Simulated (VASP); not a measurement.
A convergence study with VASP on GeTe (space group R3m): a few settings are varied, all else stays as given below, so the limit is that of these other settings.

```yaml
crystal:
  lattice:
    - [2.10078, 1.21288, 3.69006]
    - [-2.10078, 1.21288, 3.69006]
    - [0.00000, -2.42577, 3.69006]
  atoms:
    - { symbol: Ge, position: [0.99675, 0.99675, 0.99675] }
    - { symbol: Te, position: [0.52878, 0.52878, 0.52878] }
```

The numbers are results of PBE GGA, VASP's PBE PAW potentials (set 64) (plane waves; VASP), not measurements. The last row used: 300 eV cut-off, 7×7×7 Γ-centred mesh, Gaussian smearing of 0.010 eV, potentials Ge_d Te.

Unless said otherwise, spin-orbit coupling is left out, though it shifts the bands of the heavy elements here. Gaps are read on the run's mesh, which can miss a band edge.

```csv
setting,E (eV/atom),pressure (GPa),largest force (eV/Å),gap on the mesh (eV),irreducible k-points
EDIFF = 1E-01,-3.9223,4.99,0.055,0.726,44
EDIFF = 1E-02,-3.9227,2.68,0.055,0.726,44
EDIFF = 1E-03,-3.9235,-0.72,0.042,0.720,44
EDIFF = 1E-04,-3.9236,-0.47,0.041,0.721,44
EDIFF = 1E-05,-3.9236,-0.47,0.041,0.721,44
EDIFF = 1E-06,-3.9236,-0.53,0.041,0.721,44
EDIFF = 1E-07,-3.9236,-0.53,0.041,0.721,44
EDIFF = 1E-08,-3.9236,-0.52,0.041,0.721,44
EDIFF = 1E-10,-3.9236,-0.52,0.041,0.721,44
EDIFF = 1E-12,-3.9236,-0.52,0.041,0.721,44
```

Left out are rungs that failed or repeat a setting and relaxations that didn't move; long series are thinned to 24 rows.

The structure comes from a computed database's GeTe entry (space group no. 160); how it stands against other phases isn't given here. The cell was not relaxed at this level, forces remain on its atoms.
